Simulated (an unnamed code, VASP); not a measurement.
# Cross-check of HfTe2 between VASP and the unnamed code, part 2 of 2

Wanted: the spread between two codes on one cell, functional and k mesh. The cell is taken from a series of runs on this material, whose earlier steps may have relaxed, scaled, displaced or heated it; both programs get it as it stands.

VASP 6.6.1 and the unnamed code.

So far: Set-up; VASP: zone-centre phonons, PBEsol.

## Step 3: unnamed code: zone-centre phonons, PBEsol

Level of this step: the unnamed code beside VASP: Kohn-Sham DFT, plane waves, PBEsol (unnamed code).

The unnamed code runs on its PAW soft_1 files.

The same cell, functional, mesh and smearing now go to the unnamed code, which takes its cutoff from its data sets.

Contents of input.yaml:

```yaml
crystal:
  lattice:
    - [3.9578900609, 0.0, 0.0]
    - [-1.9789450305, 3.3604248414, 0.0]
    - [0.0, 0.0, 30.424]
  atoms:
    - { symbol: Hf, position: [0.0, 0.0, 0.328687878] }
    - { symbol: Te, position: [0.3352641519, 0.6705283037, 0.3866326488] }
    - { symbol: Te, position: [0.6647358481, 0.3294716963, 0.2707431072] }
  periodic: [true, true, false]
kpoints:
  mp_grid: { grid: [12, 12, 1] }
hamiltonian:
  xc: pbesol
  pseudopotentials: { kind: paw, paw: { folder: soft_1 }, xc_functional: pbe }
scf:
  occupations: { method: methfessel_paxton, width: 0.2 }
output:
  eigenvalues: true
phonons:
  method: dfpt
```

Command:

```sh
> dft run input.yaml --threads 4 --pin off --max-ram 16384MiB --backend cpu --events-out ev --progress --plain --runs-dir out
```

Numbers of over 12 decimals in the logs are rounded to 6 here.

The log of the run:

```text
Warning: crystal.symmetry: narrowed to the stabiliser of the run's FFT grids — unitary ops 4 → 2. A phonons.method: dfpt run fills in the rows of the dynamical matrix that it does not solve by its symmetry operations, which is exact only for operations that map its FFT grids onto themselves: filled in by any other, the frequencies could depend on the order in which like atoms are typed, or, by more than the grids' own error, on where the crystal sits among the grids' points. Excluded: 2 operations. The run can therefore solve more perturbations, solve them on more k-points, or both, and cost more. [rest of the remark cut]
Engine: dft, aarch64-unknown-linux-gnu
Pseudopotentials: kind: paw
Pseudopotential: Hf, paw, valence charge 26, recommended cutoff 420 eV (normal), soft_1/Hf.paw
Pseudopotential: Te, paw, valence charge 16, recommended cutoff 420 eV (normal), soft_1/Te.paw
Functional definition: PBEsol
  exchange = pbesol_x
  correlation = pbesol_c
Crystal: 3 atoms, lattice volume = 404.645 Å³
Basis set: ecut = 420 eV, 8029 PW (Γ), exchange–correlation on 54×54×432 points (8 copies of the dense FFT grid, shifted against one another)
Bands: 35, of which v1, the nominal top of the filled ones, is band 29 counted from 1 (28 counted from 0)
Symmetry: 4 space group operations
k-points: 43 of 144 (irreducible under 2 space group operations, time reversal used)
Non-local potential: Hf, projectors of the file, l = 0: 3, l = 1: 2, l = 2: 2, l = 3: 3
Non-local potential: Te, projectors of the file, l = 0: 2, l = 1: 2, l = 2: 2, l = 3: 1
PAW form: soft (Blöchl's): semilocal exchange-correlation on the pseudo side does not see the compensation charge
PAW frozen core: Hf, regenerated for the run's functional, and the local potential with it (the file was generated under x = pbe(κ = 0.804, μ = 0.219515), c = pbe(β = 0.066725))
PAW frozen core: Te, regenerated for the run's functional, and the local potential with it (the file was generated under x = pbe(κ = 0.804, μ = 0.219515), c = pbe(β = 0.066725))
PAW one-centre angular grid: Hf, 590 points (default); XC on 64 Gauss nodes
PAW one-centre angular grid: Te, 590 points (default); XC on 64 Gauss nodes
Initial density: superposition of atomic densities (neutral atoms: chi_scale 0, normalization atom)
Initial wavefunctions: pseudopotential atomic-orbital guess
Functional: x = pbesol(κ = 0.804, μ = 0.123457), c = pbesol(β = 0.046)
iter 1 solved again at ethr=1.79e-3 eV; its pass at ethr=3.10e-3 eV (dr2=1.04e0 eV) is discarded
SCF iter   1: F=—  HF=-29404.599401 eV  |F-HF|=—  |Δ(HF+E_count)|=         —  Δρ=1.34e-2  dr2=1.05e0  ethr=1.79e-3  ⟨swp⟩=1.4  Hψ=11160  notcnv=0
preconditioner: auto → LDOS  [metal: Δε(μ)=0.104 eV  Ē_g=11.147 eV  σ=0.200 eV  W_gap=0.40  n_scr=60 (ndim 8)  ℏωp=10.1 eV  f_vac=0.750  D(μ)=0.70/eV (n_scr^D=4)  β→1.0]
SCF iter   2: F=—  HF=-29404.554071 eV  |F-HF|=—  |Δ(HF+E_count)|=   4.53e-2  S|Δr|=    0.00e0  Δρ=8.89e-3  dr2=7.38e-1  ethr=1.79e-3  ⟨swp⟩=4.2  Hψ=4488  notcnv=0  defer=19
SCF iter   3: F=—  HF=-29404.336090 eV  |F-HF|=—  |Δ(HF+E_count)|=   2.18e-1  S|Δr|=    0.00e0  Δρ=2.76e-3  dr2=7.53e-2  ethr=1.27e-3  ⟨swp⟩=3.5  Hψ=3629  notcnv=0  defer=32
SCF iter   4: F=—  HF=-29404.309960 eV  |F-HF|=—  |Δ(HF+E_count)|=   2.61e-2  S|Δr|=    0.00e0  Δρ=8.37e-4  dr2=3.10e-3  ethr=1.30e-4  ⟨swp⟩=3.4  Hψ=3336  notcnv=0  defer=32
SCF iter   5: F=—  HF=-29404.310046 eV  |F-HF|=—  |Δ(HF+E_count)|=   8.60e-5  S|Δr|=    0.00e0  Δρ=2.17e-4  dr2=3.13e-4  ethr=5.34e-6  ⟨swp⟩=3.0  Hψ=3026  notcnv=0  defer=32
SCF iter   6: F=—  HF=-29404.309949 eV  |F-HF|=—  |Δ(HF+E_count)|=   9.68e-5  S|Δr|=    0.00e0  Δρ=9.34e-5  dr2=2.99e-5  ethr=5.39e-7  ⟨swp⟩=3.0  Hψ=3347  notcnv=0  defer=32
SCF iter   7: F=—  HF=-29404.309953 eV  |F-HF|=—  |Δ(HF+E_count)|=   4.47e-6  S|Δr|=    0.00e0  Δρ=3.20e-5  dr2=1.69e-6  ethr=5.16e-8  ⟨swp⟩=3.7  Hψ=3441  notcnv=0  defer=32
SCF iter   8: F=—  HF=-29404.310040 eV  |F-HF|=—  |Δ(HF+E_count)|=   8.67e-5  S|Δr|=    0.00e0  Δρ=4.51e-6  dr2=5.56e-8  ethr=2.91e-9  ⟨swp⟩=3.1  Hψ=3157  notcnv=0  defer=32
SCF iter   9: F=—  HF=-29404.310040 eV  |F-HF|=—  |Δ(HF+E_count)|=   3.25e-7  S|Δr|=    0.00e0  Δρ=8.40e-7  dr2=1.50e-9  ethr=9.59e-11  ⟨swp⟩=3.0  Hψ=3318  notcnv=0  defer=32
SCF iter  10: F=—  HF=-29404.310040 eV  |F-HF|=—  |Δ(HF+E_count)|=   3.66e-8  S|Δr|=    0.00e0  Δρ=2.20e-7  dr2=1.99e-10  ethr=2.58e-12  ⟨swp⟩=3.4  Hψ=3553  notcnv=0  defer=32
SCF iter  11: F=—  HF=-29404.310040 eV  |F-HF|=—  |Δ(HF+E_count)|=   2.80e-9  S|Δr|=    0.00e0  Δρ=6.87e-8  dr2=1.49e-11  ethr=1.00e-12  ⟨swp⟩=3.2  Hψ=3039  notcnv=0  defer=32
SCF iter  12: F=-29404.310040 eV  HF=-29404.310040 eV  |F-HF|=4.73e-11  |Δ(HF+E_count)|=  7.60e-10  S|Δr|=    0.00e0  Δρ=1.22e-8  dr2=2.60e-13  ethr=1.00e-12  ⟨swp⟩=21.7  Hψ=11463  notcnv=0
SCF 1 converged in 12 iterations: F = -29404.310040 eV  dr2 = 2.60e-13
  greatest PAW one-centre occupation: 0.998 electrons in one spin orbital (limit 2), on the Hf atom at site 0 (counted from 0), in its partial waves of l = 3
DFPT response loops at Γ: preconditioner auto → none (partly filled bands, converged f_vac=0.757); β = 0.50; Broyden in place of MSR1
SCF converged after 12 iterations
Stability not checked: this state was not tested for a lower state beside it, because cold or Methfessel-Paxton smearing, or corrected tetrahedra, fill the levels in a way that the test cannot read (fill_not_monotonic; see scf.lower_state_search)
Free energy (F): -29404.310040 eV
Harris-Foulkes:  -29404.310040 eV  (|F-HF|=4.73e-11)
Internal energy: -29404.306737 eV  (E = F + TS)
E sigma→0 (E₀):  -29404.309214 eV
Entropy (-TS):   -0.003304 eV (-1.101 meV/atom)
Fermi energy:    -4.785559 eV
--- Per-component energies (eV) ---
  E_band       = -1570.546849
  E_kinetic    = 751.489223
  E_local      = -147745.496866  (includes V_loc(G=0)·N_el)
  E_nonlocal   = 204.824919
  E_hartree    = 73266.541038
  E_xc         = -506.053032
  E_vxc        = -456.430426  (∫ρ·V_xc dr)
  E_paw        = -16765.739456  (= ΣΔE_a)
  E_vpaw       = -858.016062  (= ΣTr[D̂ρ^β])
  E_aug_tail   = 0.000269  (compensation charges beyond the density's cutoff)
  E_ewald      = 61388.126490
  E_core_change = 2.000679  (= ΣΔE_core)
  E_smearing   = -0.003304  (= −TS)
  E_closure    = -0.000000  (closes the sum)
  Σ components = -29404.310040   (vs F -29404.310040, Δ=0.00e0)
--- Band table (eV; the first three rows and the last of 43) ---
  k-point 0: bands = [... 25 lower, -6.7541, -6.2411, -4.4005, -4.2657, -3.9151, -3.8071, -3.7751, -0.8663 (-0.8669°), ... 2 higher]
  k-point 1: bands = [... 25 lower, -6.8637, -5.9730, -5.1054, -4.8305, -3.8504, -3.4904, -3.3742, -1.0162 (-1.0162°), ... 2 higher]
  k-point 2: bands = [... 25 lower, -6.8219, -6.3347, -5.7647, -5.3468, -4.0621, -3.0200, -3.0061, -1.4719 (-1.4718°), ... 2 higher]
  k-point 42: bands = [... 25 lower, -7.6911, -7.3823, -7.2133, -6.5537, -3.3212, -3.0460, -2.3493, -1.5094, ... 2 higher]
  ° read free of the cell's end (the report's vacuum.weakly_bound_levels)
--- Phonons (Γ-DFPT): 9 representative perturbations + reference, on 43 of 144 k-points (Σ response iterations 41) ---
  ASR residual: 3.154e-4 → 0.000e0 eV/Å²; symmetrization residual: 2.832e-5 eV/Å²
  The last average, over the group as it would stand without the narrowing to the FFT grids, took up to 9.674e-5 eV/Å² of the zone centre's force constants
  ASR residual per site (eV/Å²): 2.93e-4 3.15e-4 4.19e-5
  Γ frequencies (cm⁻¹): 0.00 0.00 0.00 97.11 100.50 101.14 101.37 139.89 179.49
  non-analytic LO–TO correction: not included (Born effective charges unavailable; polar crystals: no LO–TO splitting at Γ)
```

Wall time 3.5 min (4 threads of Arm Neoverse V1, shared host); peak memory 2.2 GiB.

## Step 4: Comparison

Known differences besides the potentials themselves: the unnamed code cuts the interaction across the vacuum, VASP repeats the sheet without a dipole correction; the data sets hold 58 valence electrons in the unnamed code (on its PAW soft_1 files) and 22 in VASP; the cutoff is 420 eV in the unnamed code and 500 eV in VASP; the unnamed code makes its cores anew for this functional, VASP keeps those of its PBE data sets. Total energies have different zeros and are not compared.

Compared:

```
             quantity  unnamed  VASP  difference
optical mode 1 (cm⁻¹)    97.1   96.6     +0.54 %
optical mode 2 (cm⁻¹)   100.5   99.9     +0.62 %
optical mode 3 (cm⁻¹)   101.1  101.2     -0.02 %
optical mode 4 (cm⁻¹)   101.4  101.2     +0.20 %
optical mode 5 (cm⁻¹)   139.9  140.0     -0.08 %
optical mode 6 (cm⁻¹)   179.5  179.2     +0.17 %
```

Modes are paired by rising frequency, not by their patterns, so a pair may set unlike modes beside each other; they are those without the splitting of longitudinal modes. Where the cell holds vacuum, a pressure given here is an average over it and none of the material.

## Step 5: Results

- r.m.s. difference of the optical zone-centre modes, each program's sorted by frequency (zone-centre phonons, PBEsol): 0.37 cm⁻¹
- difference in optical mode 2 (zone-centre phonons, PBEsol): +0.6 %

**Reading.** The r.m.s. difference of the optical zone-centre modes, each program's sorted by frequency is 0.37 cm⁻¹ (zone-centre phonons, PBEsol). The data sets hold unlike numbers of valence electrons (58 in the unnamed code and 22 in VASP), so part of the differences may come from the potentials. Among the rows given in per cent, the largest difference of the zone-centre phonons, PBEsol pair is in optical mode 2, +0.6 %. How closely two codes agree says nothing of how well the functional describes the real material.

[Lines on the potential files, build, host, timing and source positions are cut from VASP's logs without a mark.]

[Logs are printed without paths, hosts, clocks, repeated set-up lines and the standing remarks that a program may print on its own settings, such as how far it seeks lower states.]

[Hosts, paths, dates, database ids (printed as entryN), source tags and the programs' standing remarks are cut or masked in the printed files.]

[VASP runs that did not converge can be left out without a line of their own.]
